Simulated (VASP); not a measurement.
A run of VASP 6.6.1 is set up as follows.

Contents of INCAR:

```
PREC = Accurate
ENCUT = 520
EDIFF = 1E-6
ISMEAR = -1
SIGMA = 0.05
LREAL = False
LASPH = True
NELM = 100
ALGO = Normal
ISIF = 2
LWAVE = False
LCHARG = True
GGA = PE
LELF = True
LVHAR = True
NBANDS = 14
```

File KPOINTS:

```
regular mesh
0
Gamma
  11 11 1
```

The input POSCAR:

```
Rh
1.0
    2.4265300000      0.1231000000      0.0000000000
   -0.2893500000      2.4123600000      0.0000000000
    0.0000000000      0.0000000000     23.8000000000
Rh
1
Direct
    0.5000000000      0.5000000000      0.2941200000
```

Potentials or basis: VASP PAW PBE potentials, release 64 (Rh_pv).

Launch:

```bash
$ cat potpaw_PBE.64/Rh_pv/POTCAR > POTCAR
$ mpirun -np 1 vasp_std > vasp.out
```

Problem. Predict the band gap on the k mesh.

Solution. None (metal or under the smearing width).

The PBE single point behind this took 61 s of wall time on one MPI rank of Intel Xeon Platinum 8124M (Skylake/Cascade Lake). The host was shared with other jobs.
